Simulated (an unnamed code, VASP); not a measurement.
# NiO2: VASP beside the unnamed code, part 2 of 2

Aim: how closely do two programs agree when they are given the same cell, functional and k mesh? The cell is taken from a series of runs on this material, whose earlier steps may have relaxed, scaled, displaced or heated it; both programs get it as it stands.

VASP 6.6.1 and the unnamed code.

So far: Set-up; VASP: zone-centre phonons, PBEsol.

## (3) the unnamed code: zone-centre phonons, PBEsol

Level of this step: the unnamed code beside VASP: Kohn-Sham DFT, plane waves, PBEsol (unnamed code).

The unnamed code runs on its PAW soft_1 files.

The same cell, functional and mesh now go to the unnamed code, which takes its cutoff from its data sets.

Input file input.yaml:

```yaml
crystal:
  lattice:
    - [2.783506459, 0.0, 0.0]
    - [-1.3917532295, 2.4105873051, 0.0]
    - [0.0, 0.0, 28.308]
  atoms:
    - { symbol: Ni, position: [0.0, 0.0, 0.3532570298] }
    - { symbol: O, position: [0.3333333333, 0.6666666667, 0.3862285561] }
    - { symbol: O, position: [0.6666666667, 0.3333333333, 0.3202855036] }
  periodic: [true, true, false]
kpoints:
  mp_grid: { grid: [12, 12, 1] }
hamiltonian:
  xc: pbesol
  pseudopotentials: { kind: paw, paw: { folder: soft_1 }, xc_functional: pbe }
scf:
  occupations: { method: fixed }
output:
  eigenvalues: true
phonons:
  method: dfpt
  qmesh: [6, 6, 1]
  temperatures: { t_max: 1000, t_step: 50 }
  qpath:
    path:
      - [0.0, 0.0, 0.0]
      - [0.5, 0.0, 0.0]
      - [0.33333333, 0.33333333, 0.0]
      - [0.0, 0.0, 0.0]
    npoints: 10
  isolated: true
  non_analytic_term:
    high_frequency_dielectric_tensor: [[3.1875, 0.0, 0.0], [0.0, 3.1875, 0.0], [0.0, 0.0, 1.1073]]
    born_effective_charges:
      - { species: Ni, tensor: [[3.6858, 0.0, 0.0], [0.0, 3.6858, 0.0], [0.0, 0.0, 0.1904]] }
      - { species: O, tensor: [[-1.8429, 0.0, 0.0], [0.0, -1.8429, 0.0], [0.0, 0.0, -0.0952]] }
      - { species: O, tensor: [[-1.8429, 0.0, 0.0], [0.0, -1.8429, 0.0], [0.0, 0.0, -0.0952]] }
    source: "zone-centre run at this cell"
```

Started as:

```
> dft run input.yaml --threads 8 --pin off --max-ram 16384MiB --backend cpu --events-out ev --progress --plain --runs-dir out
```

Numbers of over 12 decimals in the logs are rounded to 6 here.

The log of the run:

```text
Warning: phonons: the dynamical matrix that this run interpolates holds no multipole term above the dipole-dipole one, and a site of this crystal is no centre of inversion, so its interpolated transverse optical and acoustic branches and sound speeds can stay off near Gamma, and the density of states and the thermodynamics with them. What a run solves at a wave vector of phonons.qpoints, Gamma apart, where the deck admits one, is free of this, and under fd what a larger phonons.supercell samples
Warning: crystal.symmetry: narrowed to the stabiliser of the run's FFT grids — unitary ops 12 → 6. A phonons.method: dfpt run fills in the rows of the dynamical matrix that it does not solve by its symmetry operations, which is exact only for operations that map its FFT grids onto themselves: filled in by any other, the frequencies could depend on the order in which like atoms are typed, or, by more than the grids' own error, on where the crystal sits among the grids' points. Excluded: 6 operations. The run can therefore solve more perturbations, solve them on more k-points, or both, and cost more. [rest of the remark cut]
Engine: dft, aarch64-unknown-linux-gnu
Pseudopotentials: kind: paw
Pseudopotential: Ni, paw, valence charge 18, recommended cutoff 420 eV (normal), soft_1/Ni.paw
Pseudopotential: O, paw, valence charge 6, recommended cutoff 420 eV (normal), soft_1/O.paw
Functional definition: PBEsol
  exchange = pbesol_x
  correlation = pbesol_c
Crystal: 3 atoms, lattice volume = 189.943 Å³
Basis set: ecut = 420 eV, 3755 PW (Γ), exchange–correlation on 40×40×384 points (8 copies of the dense FFT grid, shifted against one another)
Bands: 19, of which v1, the nominal top of the filled ones, is band 15 counted from 1 (14 counted from 0)
Symmetry: 12 space group operations
k-points: 19 of 144 (irreducible under 6 space group operations, time reversal used)
Non-local potential: Ni, projectors of the file, l = 0: 3, l = 1: 2, l = 2: 3, l = 3: 1
Non-local potential: O, projectors of the file, l = 0: 2, l = 1: 2, l = 2: 1
PAW form: soft (Blöchl's): semilocal exchange-correlation on the pseudo side does not see the compensation charge
PAW frozen core: Ni, regenerated for the run's functional, and the local potential with it (the file was generated under x = pbe(κ = 0.804, μ = 0.219515), c = pbe(β = 0.066725))
PAW frozen core: O, regenerated for the run's functional, and the local potential with it (the file was generated under x = pbe(κ = 0.804, μ = 0.219515), c = pbe(β = 0.066725))
PAW one-centre angular grid: Ni, 590 points (default); XC on 64 Gauss nodes
PAW one-centre angular grid: O, 110 points (default); XC on 64 Gauss nodes
Initial density: superposition of atomic densities (neutral atoms: chi_scale 0, normalization atom)
Initial wavefunctions: pseudopotential atomic-orbital guess
Functional: x = pbesol(κ = 0.804, μ = 0.123457), c = pbesol(β = 0.046)
SCF iter   1: F=—  HF=-6925.276600 eV  |F-HF|=—  |Δ(HF+E_count)|=         —  Δρ=8.93e-2  dr2=1.06e1  ethr=3.10e-3  ⟨swp⟩=6.4  Hψ=1885  notcnv=0  defer=38
preconditioner: auto → Resta (q_TF=auto, 2.006 Å⁻¹)  ε∞=2.0  [insulator: Δε(μ)=1.416 eV  Ē_g=12.635 eV  n_scr=18 (ndim 8)  ℏωp=12.6 eV  f_vac=0.822  ε∞_Penn≈2.0  vacuum switching on, ρ_ref=1.2e-2 e/Å³]
SCF iter   2: F=—  HF=-6930.243144 eV  |F-HF|=—  |Δ(HF+E_count)|=    4.97e0  Δρ=1.89e-1  dr2=4.79e1  ethr=3.10e-3  ⟨swp⟩=5.3  Hψ=1265  notcnv=0  defer=38  recentre
SCF iter   3: F=—  HF=-6924.003240 eV  |F-HF|=—  |Δ(HF+E_count)|=    6.24e0  Δρ=3.13e-2  dr2=1.01e0  ethr=3.10e-3  ⟨swp⟩=5.1  Hψ=1175  notcnv=0  defer=38
SCF iter   4: F=—  HF=-6923.841603 eV  |F-HF|=—  |Δ(HF+E_count)|=   1.62e-1  Δρ=5.72e-3  dr2=2.45e-2  ethr=3.10e-3  ⟨swp⟩=2.2  Hψ=594  notcnv=0  defer=37
SCF iter   5: F=—  HF=-6923.842202 eV  |F-HF|=—  |Δ(HF+E_count)|=   5.99e-4  Δρ=2.88e-3  dr2=1.05e-2  ethr=8.17e-5  ⟨swp⟩=3.2  Hψ=912  notcnv=0  defer=38
SCF iter   6: F=—  HF=-6923.841628 eV  |F-HF|=—  |Δ(HF+E_count)|=   5.74e-4  Δρ=5.81e-4  dr2=4.69e-4  ethr=3.51e-5  ⟨swp⟩=2.9  Hψ=622  notcnv=0  defer=38
SCF iter   7: F=—  HF=-6923.841714 eV  |F-HF|=—  |Δ(HF+E_count)|=   8.52e-5  Δρ=1.87e-4  dr2=3.59e-5  ethr=1.56e-6  ⟨swp⟩=3.2  Hψ=764  notcnv=0  defer=38
SCF iter   8: F=—  HF=-6923.841731 eV  |F-HF|=—  |Δ(HF+E_count)|=   1.75e-5  Δρ=4.66e-5  dr2=2.98e-6  ethr=1.20e-7  ⟨swp⟩=3.2  Hψ=731  notcnv=0  defer=38
SCF iter   9: F=—  HF=-6923.841797 eV  |F-HF|=—  |Δ(HF+E_count)|=   6.57e-5  Δρ=2.83e-5  dr2=1.12e-6  ethr=9.94e-9  ⟨swp⟩=2.4  Hψ=605  notcnv=0  defer=38
SCF iter  10: F=—  HF=-6923.841797 eV  |F-HF|=—  |Δ(HF+E_count)|=   6.04e-9  Δρ=1.91e-6  dr2=3.78e-9  ethr=3.72e-9  ⟨swp⟩=2.2  Hψ=560  notcnv=0  defer=38
SCF iter  11: F=—  HF=-6923.841797 eV  |F-HF|=—  |Δ(HF+E_count)|=   7.68e-9  Δρ=6.24e-7  dr2=6.13e-10  ethr=1.26e-11  ⟨swp⟩=4.0  Hψ=945  notcnv=0  defer=38
SCF iter  12: F=—  HF=-6923.841797 eV  |F-HF|=—  |Δ(HF+E_count)|=  5.28e-11  Δρ=1.25e-7  dr2=1.19e-11  ethr=2.04e-12  ⟨swp⟩=2.5  Hψ=626  notcnv=0  defer=38
SCF iter  13: F=-6923.841797 eV  HF=-6923.841797 eV  |F-HF|=5.73e-11  |Δ(HF+E_count)|=  2.64e-11  Δρ=7.63e-8  dr2=8.63e-12  ethr=1.00e-12  ⟨swp⟩=20.4  Hψ=3301  notcnv=0
SCF 1 converged in 13 iterations: F = -6923.841797 eV  dr2 = 8.63e-12
  greatest PAW one-centre occupation: 1.000 electrons in one spin orbital (limit 2), on the Ni atom at site 0 (counted from 0), in its partial waves of l = 0
NSCF: frozen V_eff on 19 k-points
NSCF: frozen V_eff on 43 k-points
DFPT response loops at q = (0, 0, 0) (fractional): preconditioner auto → none (the input reference at scf.mixing.eps_inf says where Resta's filter doesn't serve); β = 0.50; Broyden in place of MSR1
NSCF: frozen V_eff on 156 k-points
DFPT response loops at q = (0, 0.166667, 0) (fractional): mixed as the last ones told, above
NSCF: frozen V_eff on 156 k-points
DFPT response loops at q = (0, 0.333333, 0) (fractional): mixed as the last ones told, above
NSCF: frozen V_eff on 86 k-points
DFPT response loops at q = (0, -0.5, 0) (fractional): mixed as the last ones told, above
NSCF: frozen V_eff on 288 k-points
DFPT response loops at q = (0.166667, 0.166667, 0) (fractional): mixed as the last ones told, above
NSCF: frozen V_eff on 288 k-points
DFPT response loops at q = (0.166667, 0.333333, 0) (fractional): mixed as the last ones told, above
NSCF: frozen V_eff on 156 k-points
DFPT response loops at q = (0.333333, 0.333333, 0) (fractional): mixed as the last ones told, above
SCF converged after 13 iterations
Free energy (F): -6923.841797 eV
Harris-Foulkes:  -6923.841797 eV  (|F-HF|=5.73e-11)
Internal energy: -6923.841797 eV  (E = F + TS)
E sigma→0 (E₀):  -6923.841797 eV
Fermi energy:    -8.053326 eV
--- Per-component energies (eV) ---
  E_band       = -960.227505
  E_kinetic    = 668.380144
  E_local      = -79666.090893  (includes V_loc(G=0)·N_el)
  E_nonlocal   = -14.199737
  E_hartree    = 39519.090670
  E_xc         = -252.409616
  E_vxc        = -325.219562  (∫ρ·V_xc dr)
  E_paw        = -1923.521476  (= ΣΔE_a)
  E_vpaw       = -661.280650  (= ΣTr[D̂ρ^β])
  E_aug_tail   = 0.002203  (compensation charges beyond the density's cutoff)
  E_ewald      = 34744.639044
  E_core_change = 0.267865  (= ΣΔE_core)
  E_smearing   = -0.000000  (= −TS)
  E_closure    = 0.000000  (closes the sum)
  Σ components = -6923.841797   (vs F -6923.841797, Δ=0.00e0)
--- Band table (eV; the first three rows and the last of 19) ---
  k-point 0: bands = [... 11 lower, -9.3853, -9.0460, -9.0460, -8.1248, -5.5946, -5.5946, -0.6929, -0.2641]
  k-point 1: bands = [... 11 lower, -9.2445, -9.1409, -8.8936, -8.0646, -5.8370, -5.6515, -0.4655, -0.0923]
  k-point 2: bands = [... 11 lower, -9.3367, -8.8412, -8.7102, -8.0736, -6.3868, -5.7686, 0.1526, 0.4146]
  k-point 18: bands = [... 11 lower, -10.8443, -9.7453, -8.6794, -8.6794, -6.3877, -6.3877, 6.5023, 6.6225]
--- Phonons (Γ-DFPT): 6 representative perturbations + reference (Σ response iterations 34) ---
  ASR residual: 1.376e-4 → 0.000e0 eV/Å²; symmetrization residual: 4.358e-6 eV/Å²
  The last average, over the group as it would stand without the narrowing to the FFT grids, took up to 1.129e-6 eV/Å² of the zone centre's force constants
  ASR residual per site (eV/Å²): 1.38e-4 5.17e-5 5.06e-5
  Γ frequencies (cm⁻¹): 0.00 0.00 0.00 496.66 496.66 571.47 578.94 578.94 659.35
--- Phonons (arbitrary-q DFPT): 7 irreducible q on the 6×6×1 mesh ---
  q = [0.0000, 0.0000, 0.0000] (star 1, of the zone-centre solve; hermiticity 2.63e-7, symmetrization 7.94e-13, taken by the last average 3.41e-8): -0.00 -0.00 0.00 496.66 496.66 571.47 578.94 578.94 659.35
  q = [0.0000, 0.1667, 0.0000] (star 6, 9 solved perturbations on 78 of 144 k-point pairs; hermiticity 4.06e-7, symmetrization 2.04e-11, taken by the last average 3.73e-8): 51.63 118.30 186.53 508.82 522.39 569.82 578.11 615.95 642.33
  q = [0.0000, 0.3333, 0.0000] (star 6, 9 solved perturbations on 78 of 144 k-point pairs; hermiticity 2.76e-7, symmetrization 2.94e-11, taken by the last average 1.94e-8): 163.81 233.98 348.68 504.96 523.33 562.20 565.25 595.81 635.32
  q = [0.0000, -0.5000, 0.0000] (star 3, 9 solved perturbations on 43 of 144 k-point pairs; hermiticity 3.57e-5, symmetrization 6.81e-6, taken by the last average 3.16e-7): 238.94 301.48 443.93 455.57 468.80 570.81 579.25 585.82 630.15
  q = [0.1667, 0.1667, 0.0000] (star 6, 6 solved perturbations in 666 linear systems a pass and spin channel, the states on 144 of 144 k-point pairs; hermiticity 7.54e-8, symmetrization 5.26e-11, taken by the last average 6.42e-8): 125.11 216.90 303.41 531.43 531.66 553.23 587.24 594.06 622.80
  q = [0.1667, 0.3333, 0.0000] (star 12, 9 solved perturbations on 144 of 144 k-point pairs: no pair is spared here; hermiticity 6.29e-8, symmetrization 0.00e0, taken by the last average 3.40e-8): 216.02 320.24 412.00 484.26 504.77 564.57 584.21 595.56 608.22
  q = [0.3333, 0.3333, 0.0000] (star 2, 6 solved perturbations in 327 linear systems a pass and spin channel, the states on 78 of 144 k-point pairs; hermiticity 6.58e-8, symmetrization 1.19e-8, taken by the last average 3.20e-8): 239.35 403.15 403.15 498.70 498.70 537.21 594.87 594.87 597.29
  sum rule: each row above includes the acoustic sum rule's correction from the zone centre's row sums; it moved no ω² by more than (0.94 cm⁻¹)²
  mesh force constants: q→R imaginary residual 1.28e-18; ASR residual 1.376e-4 → 0.000e0 eV/Å²; symmetrization residual 2.842e-14 eV/Å²
  interpolated dispersion: 31 rows × 9 modes
  density of states and harmonic sums: on the 30×30×1 q-mesh, interpolated from the force constants of a 6×6×1 supercell (with the dipole–dipole term of supplied tensors)
  largest difference from the sums on the solved wave vectors: F 2.53e-2 eV, S 3.22e-5 and C_V 6.87e-6 eV/K
  zero-point energy: 0.255699 eV/cell   skipped modes (ω ≤ 0): 3   left out of the sums: 3.70e-4 of the cell's modes: C_V's classical limit lies that fraction below 3 k_B per atom; for a crystal, a wire or a layer, F and S can be off by more, and a phonons.interpolated_qmesh denser along its periods is the remedy for the sampling
```

It took 3.1 min on 8 threads of Arm Neoverse V2, shared host; peak memory 1.6 GiB.

The column dr2 measures how far the density is from self-consistency, as an energy; F and HF (Harris–Foulkes) agree once it is small.

## (4) Side by side

Known differences besides the potentials themselves: fixed occupations in the unnamed code, narrow Gaussian smearing in VASP; the unnamed code cuts the interaction across the vacuum, VASP repeats the sheet without a dipole correction; VASP's run holds the zone centre alone; the data sets hold 30 valence electrons in the unnamed code (on its PAW soft_1 files) and 22 in VASP; the cutoff is 420 eV in the unnamed code and 600 eV in VASP; the unnamed code makes its cores anew for this functional, VASP keeps those of its PBE data sets. Total energies have different zeros and are not compared.

Both answers:

```
                  quantity  unnamed  VASP  difference
optical mode 1 to 2 (cm⁻¹)   496.7  499.8     -0.62 %
     optical mode 3 (cm⁻¹)   571.5  571.3     +0.04 %
optical mode 4 to 5 (cm⁻¹)   578.9  584.2     -0.91 %
     optical mode 6 (cm⁻¹)   659.4  657.7     +0.25 %
```

Modes are paired by rising frequency, not by their patterns, so a pair may set unlike modes beside each other; they are those without the splitting of longitudinal modes. Where the cell holds vacuum, a pressure given here is an average over it and none of the material.

## (5) Outcome

- r.m.s. difference of the optical zone-centre modes, each program's sorted by frequency (zone-centre phonons, PBEsol): 3.6 cm⁻¹
- difference in optical mode 4 to 5 (zone-centre phonons, PBEsol): -0.9 %

The r.m.s. difference of the optical zone-centre modes, each program's sorted by frequency is 3.6 cm⁻¹ (zone-centre phonons, PBEsol). The data sets hold unlike numbers of valence electrons (30 in the unnamed code and 22 in VASP), so part of the differences may come from the potentials. Among the rows given in per cent, the largest difference of the zone-centre phonons, PBEsol pair is in optical mode 4 to 5, -0.9 %. How closely two codes agree says nothing of how well the functional describes the real material.

[Lines on the potential files, build, host, timing and source positions are cut from VASP's logs without a mark.]

[Logs are printed without paths, hosts, clocks, repeated set-up lines and the standing remarks that a program may print on its own settings, such as how far it seeks lower states.]

[Hosts, paths, dates, database ids (printed as entryN), source tags and the programs' standing remarks are cut or masked in the printed files.]

[VASP runs that did not converge can be left out without a line of their own.]
